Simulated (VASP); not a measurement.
Computed with MS2 meta-GGA, VASP's PBE PAW potentials (set 64) (plane waves; VASP).

Input for VASP

### INCAR
```
! general
SYSTEM   =  BaTiO3
PREC     =  Accurate
ENCUT    =  520   ! plane-wave cut-off (eV)
LREAL    =  F   ! projection in real space or not
LASPH    =  T   ! aspherical one-centre terms

! electronic loop
EDIFF    =  1E-6
NELM     =  100
ALGO     =  Normal   ! blocked Davidson
LMAXMIX  =  4
LMIXTAU  =  T

! smearing
ISMEAR   =  0   ! Gaussian
SIGMA    =  0.05

! functional
METAGGA  =  MS2

! ions
IBRION   =  2   ! conjugate gradients
NSW      =  60
ISIF     =  3   ! ions, shape and volume
EDIFFG   =  -0.02   ! ionic stop

! output
LWAVE    =  F
LCHARG   =  F
```

### KPOINTS
```
Automatic mesh
0
Gamma
5 5 5
0 0 0
```

**POSCAR**
```
BaTiO3
1
    4.0035457509     0.0000000000     0.0000000000
    0.0000000000     4.0035457509     0.0000000000
    0.0000000000     0.0000000000     4.0032212809
Ba Ti O
1 1 3
Direct
  1.0000000000   0.0000000000   0.9961973325
  0.5000000000   0.5000000000   0.5016225581
  0.5000000000   0.5000000000   0.9870911671
  0.0000000000   0.5000000000   0.4895444712
  0.5000000000   1.0000000000   0.4895444712
```

POTCAR, in this order: Ba_sv Ti_sv O (PBE.64 set). Program: vasp_std.

Output of the run:

**OUTCAR**
```
 ion  position               nearest neighbor table
   1  0.000  0.000  0.996-   4 2.81   5 2.81   4 2.81   5 2.81   3 2.83   3 2.83   3 2.83   3 2.83
                             4 2.85   5 2.85   5 2.85   4 2.85   2 3.45   2 3.45   2 3.45   2 3.45
   2  0.500  0.500  0.502-   3 1.94   4 2.00   5 2.00   5 2.00   4 2.00   3 2.06   1 3.45   1 3.45
                             1 3.45   1 3.45   1 3.48   1 3.48   1 3.48   1 3.48
   3  0.500  0.500  0.987-   2 1.94   2 2.06   1 2.83   1 2.83   1 2.83   1 2.83
   4  0.000  0.500  0.490-   2 2.00   2 2.00   1 2.81   1 2.81   1 2.85   1 2.85
   5  0.500  0.000  0.490-   2 2.00   2 2.00   1 2.81   1 2.81   1 2.85   1 2.85
  LATTYP: Found a simple tetragonal cell.
 ALAT       =     4.0035457509
 C/A-ratio  =     0.9999189543
 Subroutine PRICEL returns:
 Original cell was already a primitive cell.
 Subroutine GETGRP returns: Found  8 space group operations
The static configuration has the point symmetry C_4v.
The dynamic configuration has the point symmetry C_4v.
 Subroutine INISYM returns: Found  8 space group operations
 Subroutine IBZKPT returns following result:
 Found     18 irreducible k-points:

 Following reciprocal coordinates:
            Coordinates               Weight
  0.000000  0.000000  0.000000      1.000000
  0.200000  0.000000  0.000000      4.000000
  0.400000  0.000000  0.000000      4.000000
  0.200000  0.200000  0.000000      4.000000
  0.400000  0.200000  0.000000      8.000000
  0.400000  0.400000  0.000000      4.000000
  0.000000  0.000000  0.200000      2.000000
  0.200000  0.000000  0.200000      8.000000
  0.400000  0.000000  0.200000      8.000000
  0.200000  0.200000  0.200000      8.000000
  0.400000  0.200000  0.200000     16.000000
  0.400000  0.400000  0.200000      8.000000
  0.000000  0.000000  0.400000      2.000000
  0.200000  0.000000  0.400000      8.000000
  0.400000  0.000000  0.400000      8.000000
  0.200000  0.200000  0.400000      8.000000
  0.400000  0.200000  0.400000     16.000000
  0.400000  0.400000  0.400000      8.000000
   k-points           NKPTS =     18   k-points in BZ     NKDIM =     18   number of bands    NBANDS=     24
   number of dos      NEDOS =    301   number of ions     NIONS =      5
   total plane-waves  NPLWV =  27000
   dimension x,y,z NGX =    30 NGY =   30 NGZ =   30
   dimension x,y,z NGXF=    60 NGYF=   60 NGZF=   60
   ions per type =               1   1   3
   PREC   = accura    normal or accurate (medium, high low for compatibility)
   ISTART =      0    job   : 0-new  1-cont  2-samecut
   ICHARG =      2    charge: 1-file 2-atom 10-const
   ISPIN  =      1    spin polarized calculation?
   LNONCOLLINEAR =      F non collinear calculations
   LSORBIT =      F    spin-orbit coupling
   INIWAV =      1    electr: 0-lowe 1-rand  2-diag
   ENCUT  =  520.0 eV  38.22 Ry    6.18 a.u.   7.44  7.44  7.44*2*pi/ulx,y,z
   NELM   =    100;   NELMIN=  2; NELMDL= -5     # of ELM steps
   EDIFF  = 0.1E-05   stopping-criterion for ELM
   LREAL  =      F    real-space projection
   NLSPLINE    = F    spline interpolate recip. space projectors
   LMAXMIX     =    4 max onsite mixed and CHGCAR
   VOSKOWN=      0    Vosko Wilk Nusair interpolation
   EDIFFG = -.2E-01   stopping-criterion for IOM
   NSW    =     60    number of steps for IOM
   NBLOCK =      1;   KBLOCK =     60    inner block; outer block
   IBRION =      2    ionic relax: 0-MD 1-quasi-New 2-CG
   NFREE  =      1    steps in history (QN), initial steepest desc. (CG)
   ISIF   =      3    stress and relaxation
   ISYM   =      2    0-nonsym 1-usesym 2-fastsym
   TEIN   =    0.0    initial temperature
   TEBEG  =    0.0;   TEEND  =   0.0 temperature during run
   SMASS  =  -3.00    Nose mass-parameter (am)
   PSTRESS=    0.0 pullay stress
   NELECT =      40.0000    total number of electrons
   EFERMI =   0.00;   METHOD = LEGACY
   ISMEAR =     0;   SIGMA  =   0.05  broadening in eV -4-tet -1-fermi 0-gaus
   IALGO  =     38    algorithm
...
```

**OSZICAR**
```
       N       E                     dE             d eps       ncg     rms          rms(c)
DAV:   1     0.421852918512E+03    0.42185E+03   -0.20293E+04   864   0.172E+03
DAV:   2    -0.414236230979E+02   -0.46328E+03   -0.45425E+03  1080   0.485E+02
DAV:   3    -0.845661517666E+02   -0.43143E+02   -0.43035E+02  1312   0.143E+02
DAV:   4    -0.865276788671E+02   -0.19615E+01   -0.19603E+01  1248   0.261E+01
DAV:   5    -0.866187567367E+02   -0.91078E-01   -0.91076E-01  1224   0.402E+00    0.231E+01
DAV:   6    -0.482048786425E+02    0.38414E+02   -0.79034E+01  1384   0.937E+01    0.873E+00
DAV:   7    -0.470406248453E+02    0.11643E+01   -0.18003E+01   976   0.335E+01    0.530E+00
DAV:   8    -0.452231783568E+02    0.18174E+01   -0.49932E+00  1136   0.197E+01    0.353E+00
DAV:   9    -0.461079571211E+02   -0.88478E+00   -0.13960E+00  1200   0.102E+01    0.123E+00
DAV:  10    -0.463508897995E+02   -0.24293E+00   -0.15221E+00  1256   0.930E+00    0.220E+00
DAV:  11    -0.462331288166E+02    0.11776E+00   -0.18218E-01  1368   0.353E+00    0.118E+00
DAV:  12    -0.462305232706E+02    0.26055E-02   -0.43551E-02  1032   0.193E+00    0.731E-01
DAV:  13    -0.462119200570E+02    0.18603E-01   -0.20098E-02  1304   0.123E+00    0.382E-01
DAV:  14    -0.462112400266E+02    0.68003E-03   -0.43451E-03  1152   0.569E-01    0.240E-01
DAV:  15    -0.462101312512E+02    0.11088E-02   -0.89325E-04  1224   0.190E-01    0.158E-01
DAV:  16    -0.462092907168E+02    0.84053E-03   -0.16907E-03  1184   0.256E-01    0.559E-02
DAV:  17    -0.462092124262E+02    0.78291E-04   -0.19652E-04  1272   0.139E-01    0.453E-02
DAV:  18    -0.462091209183E+02    0.91508E-04   -0.35343E-05  1048   0.607E-02    0.221E-02
DAV:  19    -0.462091282407E+02   -0.73224E-05   -0.66642E-05  1248   0.527E-02    0.196E-02
DAV:  20    -0.462090858906E+02    0.42350E-04   -0.15189E-05  1200   0.354E-02    0.841E-03
DAV:  21    -0.462090809592E+02    0.49315E-05   -0.48369E-06   992   0.184E-02    0.340E-03
DAV:  22    -0.462090750339E+02    0.59252E-05   -0.45485E-06  1040   0.134E-02    0.304E-03
DAV:  23    -0.462090822384E+02   -0.72045E-05   -0.35396E-07   472   0.704E-03    0.133E-03
DAV:  24    -0.462090846278E+02   -0.23894E-05   -0.18397E-07   504   0.416E-03    0.430E-04
DAV:  25    -0.462090854837E+02   -0.85589E-06   -0.54199E-08   504   0.246E-03
   1 F= -.46209085E+02 E0= -.46209085E+02  d E =-.462091E+02
       N       E                     dE             d eps       ncg     rms          rms(c)
DAV:   1    -0.462096063949E+02   -0.52177E-03   -0.67375E-02   896   0.265E+00    0.182E-01
DAV:   2    -0.462093018615E+02    0.30453E-03   -0.45106E-03   936   0.571E-01    0.101E-01
DAV:   3    -0.462093806233E+02   -0.78762E-04   -0.18004E-03  1072   0.455E-01    0.402E-02
DAV:   4    -0.462093624159E+02    0.18207E-04   -0.48601E-04   984   0.240E-01    0.223E-02
DAV:   5    -0.462093820996E+02   -0.19684E-04   -0.18745E-04  1024   0.152E-01    0.136E-02
DAV:   6    -0.462093529040E+02    0.29196E-04   -0.79584E-05   984   0.100E-01    0.694E-03
DAV:   7    -0.462093529981E+02   -0.94130E-07   -0.16857E-05  1272   0.378E-02    0.358E-03
DAV:   8    -0.462093533074E+02   -0.30928E-06   -0.43268E-06  1096   0.238E-02
   2 F= -.46209353E+02 E0= -.46209353E+02  d E =-.267824E-03
```

**OUTCAR**
```
------------------------ aborting loop because EDIFF is reached ----------------------------------------
  FORCE on cell =-STRESS in cart. coord.  units (eV):
  Direction    XX          YY          ZZ          XY          YZ          ZX
  --------------------------------------------------------------------------------------
  Total       -0.0381438     -0.0381438     -0.0024229      0.0000000      0.0000000      0.0000000
  in kB       -0.9517815     -0.9517815     -0.0604581      0.0000000      0.0000000      0.0000000
  external PRESSURE =      -0.6546737 kB  Pullay stress =       0.0000000 kB
  volume of cell :       64.21
      direct lattice vectors                 reciprocal lattice vectors
     4.001675828  0.000000000  0.000000000     0.249895305  0.000000000  0.000000000
     0.000000000  4.001675828  0.000000000     0.000000000  0.249895305  0.000000000
     0.000000000  0.000000000  4.009714131     0.000000000  0.000000000  0.249394338
 POSITION                                       TOTAL-FORCE (eV/Angst)
 -----------------------------------------------------------------------------------
      4.00168      0.00000      3.99373        -0.000000     -0.000000     -0.011421
      2.00084      2.00084      2.01042        -0.000000      0.000000     -0.005313
      2.00084      2.00084      3.95747        -0.000000     -0.000000     -0.007504
      4.00168      2.00084      1.96401         0.000000      0.000000      0.012119
      2.00084      0.00000      1.96401        -0.000000     -0.000000      0.012119
 -----------------------------------------------------------------------------------
    total drift:                                0.000000      0.000000     -0.008291
  FREE ENERGIE OF THE ION-ELECTRON SYSTEM (eV)
  ---------------------------------------------------
  free  energy   TOTEN  =       -46.2093533074 eV

  energy  without entropy=      -46.2093533074  energy(sigma->0) =      -46.20935331

 reached required accuracy - stopping structural energy minimisation
```
(Selected blocks of OUTCAR.)

File CONTCAR:
```
BaTiO3
   1.00000000000000
     4.0016758276465350    0.0000000000000000    0.0000000000000000
     0.0000000000000000    4.0016758276465350    0.0000000000000000
     0.0000000000000000    0.0000000000000000    4.0097141309001856
  Ba              Ti              O
     1     1     3
Direct
     1.0000000000000000    0.0000000000000000    0.9960126621218811
     0.5000000000000000    0.5000000000000000    0.5013884743980335
     0.5000000000000000    0.5000000000000000    0.9869711100840369
     1.0000000000000000    0.5000000000000000    0.4898138767480245
     0.5000000000000000    0.0000000000000000    0.4898138767480245
```

The compound is BaTiO3 in the tetragonal perovskite structure. This run relaxes it. Symmetry was kept, so distortions that lower it aren't found. The start is the result of an earlier pass. The energy surface is very flat here, and the force threshold of 0.02 eV/Å stops the run early: in this pass c still went from 4.003 to 4.010 Å and a from 4.004 to 4.002 Å, for a gain of only 0.3 meV. The small difference between c and a, and the off-centring of Ti, are therefore not converged and shouldn't be read as what MS2 gives. That needs a much tighter EDIFFG.
